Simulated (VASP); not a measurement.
```
CELL_PARAMETERS angstrom
      3.65216     0.00000     0.00000
      0.00000     3.65216     0.00000
      0.00000     0.00000     3.65216
ATOMIC_POSITIONS crystal
  La 0.00000 0.00000 0.00000
  Se 0.50000 0.50000 0.50000
```

Calculation: PBEsol GGA, VASP's PBE PAW potentials (set 64) (plane waves; VASP 6.6.1). Settings: 400 eV cut-off, 11×11×11 Γ-centred mesh, tetrahedra with Blöchl corrections, potentials La Se.

Problem. Tabulate the total density of states (states/eV per cell) against energy (eV; zero at the valence-band maximum or, without a gap, the Fermi level), up to 0.93 eV. The run has only 12 bands, too few for the empty states higher up.

Solution. 
(E (eV), DOS (states/eV)): (-9.98, 0.00); (-9.80, 0.00); (-9.62, 0.00); (-9.44, 0.00); (-9.26, 0.00); (-9.17, 0.00); (-8.99, 0.00); (-8.81, 0.00); (-8.63, 0.00); (-8.45, 0.00); (-8.27, 0.00); (-8.09, 0.00); (-7.91, 0.00); (-7.73, 0.00); (-7.64, 0.00); (-7.46, 0.00); (-7.28, 0.00); (-7.10, 0.00); (-6.92, 0.00); (-6.74, 0.00); (-6.56, 0.00); (-6.38, 0.00); (-6.29, 0.00); (-6.11, 0.00); (-5.92, 0.00); (-5.74, 0.18); (-5.56, 0.56); (-5.38, 0.86); (-5.20, 1.19); (-5.02, 1.63); (-4.84, 2.52); (-4.75, 2.95); (-4.57, 2.57); (-4.39, 1.78); (-4.21, 1.46); (-4.03, 1.50); (-3.85, 1.80); (-3.67, 1.55); (-3.49, 1.49); (-3.31, 1.53); (-3.22, 1.55); (-3.04, 1.52); (-2.86, 1.79); (-2.68, 3.99); (-2.50, 2.09); (-2.32, 0.68); (-2.13, 0.22); (-1.96, 0.01); (-1.77, 0.00); (-1.68, 0.00); (-1.50, 0.04); (-1.32, 0.10); (-1.14, 0.18); (-0.96, 0.31); (-0.78, 0.44); (-0.60, 0.64); (-0.42, 1.01); (-0.24, 1.26); (-0.15, 1.53); (0.03, 2.07); (0.21, 1.26); (0.39, 1.11); (0.57, 0.96); (0.75, 0.87); (0.93, 1.05)
Within 2 eV below the Fermi level the largest weight inside VASP's projection spheres is La d.

The structure was generated: LaSe was put into the CsCl type type (Pm-3m), which need not be its known phase. It was relaxed first, which changed the volume by -37 %. The electron count is odd and the run is not spin-polarised, which forces a metal.
